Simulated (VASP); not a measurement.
All values below come from r2SCAN meta-GGA, VASP's PBE PAW potentials (set 64) (plane waves; VASP 6.6.1).

VASP input:

### POSCAR
```
YN
4.944830
  0.0000000000   0.4999999502   0.4999999502
  0.4999999502   0.0000000000   0.4999999502
  0.4999999502   0.4999999502   0.0000000000
Y N
1 1
Cartesian
  0.0000000000   0.0000000000   0.0000000000
  0.4999999502   0.4999999502   0.4999999502
```

INCAR:
```
! general
SYSTEM  = YN
PREC    = Accurate
ENCUT   = 520   ! plane-wave cut-off (eV)
LREAL   = .False.
LASPH   = .True.   ! aspherical one-centre terms

! electronic loop
EDIFF   = 1E-7
NELM    = 100   ! most electronic steps
ALGO    = Normal   ! blocked Davidson
LMAXMIX = 4   ! l cut-off of mixed one-centre charges
LMIXTAU = .True.

! smearing
ISMEAR  = 0   ! Gaussian
SIGMA   = 0.05   ! width (eV)

! functional
METAGGA = R2SCAN

! ions
ISIF    = 2   ! forces and stress, cell fixed

! output
LWAVE   = .False.
LCHARG  = .False.
```

KPOINTS:
```
Automatic mesh
0
Gamma
9 9 9
0 0 0
```

POTCAR, in this order: Y_sv N (PBE.64 set). Program: vasp_std.

Output

**OUTCAR**
```
 ion  position               nearest neighbor table
   1  0.000  0.000  0.000-   2 2.47   2 2.47   2 2.47   2 2.47   2 2.47   2 2.47
   2  0.500  0.500  0.500-   1 2.47   1 2.47   1 2.47   1 2.47   1 2.47   1 2.47
  LATTYP: Found a face centered cubic cell.
 ALAT       =     4.9448295076
 Subroutine PRICEL returns:
 Original cell was already a primitive cell.
 Subroutine GETGRP returns: Found 48 space group operations
The static configuration has the point symmetry O_h .
The dynamic configuration has the point symmetry O_h .
 Subroutine INISYM returns: Found 48 space group operations
 Subroutine IBZKPT returns following result:
 Found     35 irreducible k-points:

 Following reciprocal coordinates:
            Coordinates               Weight
  0.000000  0.000000  0.000000      1.000000
  0.111111  0.000000  0.000000      8.000000
  0.222222  0.000000  0.000000      8.000000
  0.333333  0.000000  0.000000      8.000000
  0.444444  0.000000  0.000000      8.000000
  0.111111  0.111111  0.000000      6.000000
  0.222222  0.111111  0.000000     24.000000
  0.333333  0.111111  0.000000     24.000000
  0.444444  0.111111  0.000000     24.000000
...
```

**OSZICAR**
```
       N       E                     dE             d eps       ncg     rms          rms(c)
DAV:   1     0.387075600467E+02    0.38708E+02   -0.90216E+03   840   0.137E+03
DAV:   2    -0.380362204833E+02   -0.76744E+02   -0.71010E+02  1116   0.256E+02
DAV:   3    -0.415350866730E+02   -0.34989E+01   -0.34693E+01  1136   0.492E+01
DAV:   4    -0.416472456185E+02   -0.11216E+00   -0.11208E+00  1048   0.791E+00
DAV:   5    -0.416487805437E+02   -0.15349E-02   -0.15349E-02  1120   0.832E-01    0.305E+01
DAV:   6    -0.329987585488E+02    0.86500E+01   -0.11808E+01  1056   0.291E+01    0.293E+01
DAV:   7    -0.333638800704E+02   -0.36512E+00   -0.91935E-01  1072   0.824E+00    0.206E+01
DAV:   8    -0.332486091549E+02    0.11527E+00   -0.56520E-01   980   0.972E+00    0.261E+00
DAV:   9    -0.332937967270E+02   -0.45188E-01   -0.51685E-01  1000   0.886E+00    0.246E+00
DAV:  10    -0.334369168001E+02   -0.14312E+00   -0.21019E-01   976   0.448E+00    0.934E-01
DAV:  11    -0.334318972372E+02    0.50196E-02   -0.77888E-03  1128   0.740E-01    0.808E-01
DAV:  12    -0.334278476427E+02    0.40496E-02   -0.13313E-02  1116   0.857E-01    0.294E-01
DAV:  13    -0.334287006482E+02   -0.85301E-03   -0.70594E-03  1000   0.606E-01    0.921E-02
DAV:  14    -0.334288455968E+02   -0.14495E-03   -0.16135E-03   968   0.451E-01    0.166E-01
DAV:  15    -0.334289432319E+02   -0.97635E-04   -0.11042E-04  1096   0.807E-02    0.140E-01
DAV:  16    -0.334290893592E+02   -0.14613E-03   -0.67049E-04  1068   0.217E-01    0.541E-02
DAV:  17    -0.334291371242E+02   -0.47765E-04   -0.48450E-05  1148   0.703E-02    0.184E-02
DAV:  18    -0.334291169681E+02    0.20156E-04   -0.39629E-06   908   0.243E-02    0.407E-03
DAV:  19    -0.334291239924E+02   -0.70243E-05   -0.82523E-07  1044   0.734E-03    0.542E-03
DAV:  20    -0.334291236213E+02    0.37112E-06   -0.50464E-07   964   0.822E-03    0.109E-03
DAV:  21    -0.334291229540E+02    0.66734E-06   -0.15755E-08   496   0.172E-03    0.117E-03
DAV:  22    -0.334291235289E+02   -0.57492E-06   -0.39294E-08   444   0.146E-03    0.693E-04
DAV:  23    -0.334291234437E+02    0.85200E-07   -0.72828E-09   436   0.845E-04
   1 F= -.33429123E+02 E0= -.33429123E+02  d E =-.150799E-24
```

File OUTCAR:
```
------------------------ aborting loop because EDIFF is reached ----------------------------------------
  FORCE on cell =-STRESS in cart. coord.  units (eV):
  Direction    XX          YY          ZZ          XY          YZ          ZX
  --------------------------------------------------------------------------------------
  Total       -0.8919665     -0.8919665     -0.8919665     -0.0000000     -0.0000000      0.0000000
  in kB      -47.2786584    -47.2786584    -47.2786584     -0.0000000     -0.0000000      0.0000000
  external PRESSURE =     -47.2786584 kB  Pullay stress =       0.0000000 kB
  volume of cell :       30.23
      direct lattice vectors                 reciprocal lattice vectors
     0.000000000  2.472414754  2.472414754    -0.202231442  0.202231442  0.202231442
     2.472414754  0.000000000  2.472414754     0.202231442 -0.202231442  0.202231442
     2.472414754  2.472414754  0.000000000     0.202231442  0.202231442 -0.202231442
 POSITION                                       TOTAL-FORCE (eV/Angst)
 -----------------------------------------------------------------------------------
      0.00000      0.00000      0.00000        -0.000000      0.000000     -0.000000
      2.47241      2.47241      2.47241         0.000000     -0.000000      0.000000
 -----------------------------------------------------------------------------------
    total drift:                                0.000000      0.000000      0.000000
  FREE ENERGIE OF THE ION-ELECTRON SYSTEM (eV)
  ---------------------------------------------------
  free  energy   TOTEN  =       -33.4291234437 eV

  energy  without entropy=      -33.4291234437  energy(sigma->0) =      -33.42912344
```
(Selected blocks of OUTCAR.)

The compound is YN in the rock salt structure. This cell is one point of a volume scan, at 1.03 of the reference volume.
